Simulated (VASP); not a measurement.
Given:

```
CeNaSe2
1.0
    2.11135     1.21899     6.84320
   -2.11135     1.21899     6.84320
    0.00000    -2.43797     6.84320
Na Ce Se
1 1 2
Direct
  0.50000   0.50000   0.50000
  0.00000   0.00000   0.00000
  0.74563   0.74563   0.74563
  0.25437   0.25437   0.25437
```

The numbers are results of PBEsol GGA, VASP's PBE PAW potentials (set 64) (plane waves; VASP), not measurements. Run with 400 eV cut-off, 10×10×10 Γ-centred mesh, tetrahedra with Blöchl corrections, potentials Na_pv Ce Se.

The cores are frozen, which limits the accuracy of field gradients. Ce's 4f electron was treated without a Hubbard U or spin–orbit coupling. The gradient at Ce depends strongly on which 4f orbitals it fills, so that value holds for this computed state only and may be far from the real compound's. The run has a spin-polarised start. Other spin orders were not tried in this run.

Problem. Give the principal components of the electric field gradient (V/Å²) and the asymmetry η at each nucleus.

Solution. 
| atom | Vxx | Vyy | Vzz | η |
|---|---|---|---|---|
| Na1 | 0.4 | 0.4 | -0.8 | 0.00 |
| Ce2 | -18.0 | -18.0 | 36.0 | 0.00 |
| Se3 | -3.4 | -3.4 | 6.8 | 0.00 |
| Se4 | -3.4 | -3.4 | 6.8 | 0.00 |

The structure comes from a computed database's NaCeSe2 entry (R-3m); how it stands against other phases isn't given here. It was relaxed first.
